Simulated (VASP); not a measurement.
Method: PBE GGA, VASP's PBE PAW potentials (set 64) (plane waves; VASP).

Gaps are without spin-orbit coupling.

Task: Order these relaxed crystals by band gap, smallest first: CsPbBr3, Pm-3m (221); SnO, P4/nmm (129); BAs, F-43m (216); AgCl, Fm-3m (225).

Result: SnO, P4/nmm (129) (0.46 eV), AgCl, Fm-3m (225) (0.92 eV), BAs, F-43m (216) (1.20 eV), CsPbBr3, Pm-3m (221) (1.78 eV)
